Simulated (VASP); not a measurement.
Method: HSE06 screened hybrid, VASP's PBE PAW potentials (set 64) (plane waves; VASP).

VASP ran on this input.

File KPOINTS:
```
K-points
0
G
 1 1 1
0 0 0
```

### INCAR
```
SYSTEM = C35Si37
PREC = Normal
ENCUT = 400
EDIFF = 1E-5
NELM = 50
ALGO = Normal
LREAL = Auto
LASPH = .TRUE.
ISMEAR = 0
SIGMA = 0.05
GGA = PE
LWAVE = .FALSE.
LCHARG = .FALSE.
NELMIN = 4
ISYM = 0
NELECT = 290.0
HFSCREEN = 0.2
AEXX = 0.25
LHFCALC = .TRUE.
PRECFOCK = Fast
ISIF = 0
```

POSCAR:
```
C35Si37
1
    4.6409808259    -8.0384148410     0.0000000000
    4.6409808259     8.0384148410     0.0000000000
    0.0000000000     0.0000000000    10.1276834097
Si C
37 35
Direct
  0.9994232750   0.9994302917   0.0004486423
  0.9998538734   0.9994820600   0.5021681375
  0.2213417848   0.1110711900   0.7511010400
  0.1079247494   0.2219551804   0.2477268509
  0.9970173069   0.3311840988   0.0011816237
  0.9865149674   0.3266080387   0.4967552804
  0.2206503497   0.4429360621   0.7485806511
  0.1109110157   0.5540747326   0.2509170056
  0.9995312046   0.6669743160   0.0011099832
  0.9996803812   0.6666924591   0.5024309138
  0.2217019529   0.7773996500   0.7497720428
  0.1100453902   0.8885698513   0.2541198581
  0.3317643529   0.9991658539   0.0011248867
  0.3323829702   0.9994920241   0.5023488962
  0.5547398808   0.1102451285   0.7517146675
  0.4439579506   0.2228046529   0.2506023791
  0.3301366216   0.3314041503   0.0037279218
  0.3091911783   0.3227552996   0.4926562361
  0.5555537328   0.4437114008   0.7709526215
  0.4433513933   0.5556245607   0.2515158798
  0.5647922574   0.4349615438   0.5537907294
  0.3327018492   0.6660439376   0.9997042066
  0.3338658213   0.6655250649   0.5012996508
  0.5561636773   0.7787158384   0.7484431121
  0.4444588713   0.8875326707   0.2509001646
  0.6675747324   0.0017717715   0.0011878194
  0.6728081745   0.0133867349   0.4965803786
  0.8887054072   0.1104551125   0.7510782257
  0.7786907392   0.2201568115   0.2612225757
  0.6680961662   0.3307864063   0.0065985818
  0.6954057417   0.3038804658   0.4821091986
  0.8888015224   0.4442688402   0.7517110764
  0.7758439318   0.5549727505   0.2506156715
  0.6674222438   0.6689507711   0.0034780676
  0.6767130599   0.6905855531   0.4927862089
  0.8880956889   0.7776851993   0.7510573184
  0.7768196658   0.8909963722   0.2477608445
  0.9996801877   0.9993139956   0.8136993211
  0.9986297799   0.0001752889   0.3135770669
  0.2163343092   0.1062523835   0.5626838660
  0.1077610449   0.2200955123   0.0610521160
  0.9993311287   0.3324798818   0.8137526982
  0.0040587698   0.3352141076   0.3108029210
  0.2139218589   0.4419010895   0.5598213534
  0.1104145078   0.5552625200   0.0612337134
  0.9994942926   0.6667425503   0.8137669747
  0.9987423354   0.6655886232   0.3142706000
  0.2217761072   0.7773679730   0.5622189869
  0.1101882535   0.8884752342   0.0637420547
  0.3322713193   0.9995757225   0.8137097338
  0.3330962157   0.9998943122   0.3142009458
  0.5477908884   0.1004436628   0.5663031146
  0.4424508023   0.2204689793   0.0622020116
  0.3288442221   0.3312833910   0.8189351955
  0.3273625578   0.3304002518   0.3061002721
  0.4436340195   0.5552999029   0.0623192370
  0.3330509985   0.6660238514   0.8116477461
  0.3322610740   0.6662895223   0.3128683844
  0.5574835950   0.7858815478   0.5596991288
  0.4433974349   0.8881714454   0.0611567945
  0.6666929701   0.9998802122   0.8137777924
  0.6635012069   0.9948249468   0.3107104236
  0.8905390551   0.1087849082   0.5638294346
  0.7785429048   0.2202274692   0.0660526024
  0.6685164349   0.3305581421   0.8214108666
  0.6653815681   0.3335172371   0.3015581510
  0.8989642139   0.4512134419   0.5662585612
  0.7781636555   0.5564563677   0.0621055633
  0.6678505255   0.6704722339   0.8187168616
  0.6685042992   0.6716962255   0.3062729345
  0.8932009081   0.7830223068   0.5627262678
  0.7787316725   0.8911469136   0.0610759557
```

POTCAR, in this order: Si C (PBE.64 set). Program: vasp_gam. Read from the step before: WAVECAR.

What VASP printed:

### OSZICAR
```
       N       E                     dE             d eps       ncg     rms          rms(c)
DAV:   1    -0.590542050016E+03   -0.59054E+03   -0.11269E+01   369   0.784E+00    0.162E+01
DAV:   2    -0.590620490977E+03   -0.78441E-01   -0.30717E-01   408   0.120E+00    0.116E+01
DAV:   3    -0.590601880041E+03    0.18611E-01   -0.17583E-02   435   0.317E-01    0.686E+00
DAV:   4    -0.590595504064E+03    0.63760E-02   -0.59383E-03   396   0.166E-01    0.395E+00
DAV:   5    -0.590593480442E+03    0.20236E-02   -0.10703E-03   396   0.688E-02    0.227E+00
DAV:   6    -0.590592780486E+03    0.69996E-03   -0.29308E-04   396   0.391E-02    0.130E+00
DAV:   7    -0.590592558022E+03    0.22246E-03   -0.10661E-04   396   0.237E-02    0.742E-01
DAV:   8    -0.590592487858E+03    0.70165E-04   -0.22345E-05   243   0.123E-02    0.431E-01
DAV:   9    -0.590592466971E+03    0.20887E-04   -0.12284E-05   225   0.983E-03    0.244E-01
DAV:  10    -0.590592462102E+03    0.48689E-05   -0.41462E-06   225   0.558E-03
   1 F= -.59059246E+03 E0= -.59059246E+03  d E =-.527619E-18
```

OUTCAR:
```
------------------------ aborting loop because EDIFF is reached ----------------------------------------
  volume of cell :      755.65
      direct lattice vectors                 reciprocal lattice vectors
     4.640980826 -8.038414841  0.000000000     0.107735847 -0.062201318  0.000000000
     4.640980826  8.038414841  0.000000000     0.107735847  0.062201318  0.000000000
     0.000000000  0.000000000 10.127683410     0.000000000  0.000000000  0.098739263
  FREE ENERGIE OF THE ION-ELECTRON SYSTEM (eV)
  ---------------------------------------------------
  free  energy   TOTEN  =      -590.5924621021 eV

  energy  without entropy=     -590.5924621021  energy(sigma->0) =     -590.59246210

  exchange ACFDT corr.  =         0.00000000  see jH, gK, PRB 81, 115126
```
(Selected blocks of OUTCAR.)

The cell is charged, with a uniform compensating background. The supercell is sampled at Γ alone, which is coarse: total energies, pressure and levels can be off, energies of defects by several tenths of an eV.

The cell is a supercell with a defect, built from SiC (4h): Si_C, charge -2. The cell's shape comes from a PBE relaxation. The run is not spin-polarised, so no state with unpaired spins was tried.
